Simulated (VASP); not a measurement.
Input:

```xyz
8
Lattice="5.0828 0.0000 0.0000 0.0000 7.1882 0.0000 0.0000 0.0000 25.4164" Properties=species:S:1:pos:R:3 pbc="T T T"
K      0.0000     0.0000     8.8961
K      2.5414     3.5941    11.4375
K      0.0000     0.0000    13.9789
K      2.5414     3.5941    16.5203
I      2.5414     0.0000    11.4375
I      0.0000     3.5941     8.8961
I      2.5414     0.0000    16.5203
I      0.0000     3.5941    13.9789
```

These are PBE GGA, VASP's PBE PAW potentials (set 64) (plane waves; VASP) values and carry that method's errors. Run with PREC = Normal, EDIFF = 1E-5, 400 eV cut-off, 4×3×1 Γ-centred mesh, Gaussian smearing of 0.050 eV, potentials K_sv I.

The ions are relaxed. Give the cell that the relaxation ends in.

```xyz
8
Lattice="5.0828 0.0000 0.0000 0.0000 7.1882 0.0000 0.0000 0.0000 25.4164" Properties=species:S:1:pos:R:3 pbc="T T T"
K      0.0000     0.0000     9.1228
K      2.5414     3.5941    11.2855
K      0.0000     0.0000    14.1308
K      2.5414     3.5941    16.2936
I      2.5414     0.0000    11.4733
I      0.0000     3.5941     8.8709
I      2.5414     0.0000    16.5455
I      0.0000     3.5941    13.9430
```

How much energy does the relaxation gain?

The energy (σ→0) changes by -7.8 meV/atom, in 11 ionic steps.

| step | E(σ→0) (eV) | max force (eV/Å) | pressure (GPa) | volume (Å³) |
|---|---|---|---|---|
| 1 | -21.4349 | 0.204 | -0.17 | 928.62 |
| 2 | -21.4421 | 0.193 | -0.17 | 928.62 |
| 3 | -21.4603 | 0.147 | -0.15 | 928.62 |
| 4 | -21.4798 | 0.068 | -0.12 | 928.62 |
| 5 | -21.4811 | 0.076 | -0.10 | 928.62 |
| 6 | -21.4839 | 0.070 | -0.09 | 928.62 |
| 7 | -21.4892 | 0.048 | -0.08 | 928.62 |
| 8 | -21.4848 | 0.110 | -0.04 | 928.62 |
| 9 | -21.4900 | 0.051 | -0.07 | 928.62 |
| 10 | -21.4931 | 0.036 | -0.07 | 928.62 |
| 11 | -21.4970 | 0.005 | -0.07 | 928.62 |

The cell is a thin slab with vacuum, built from KI (rock salt): (110) face.
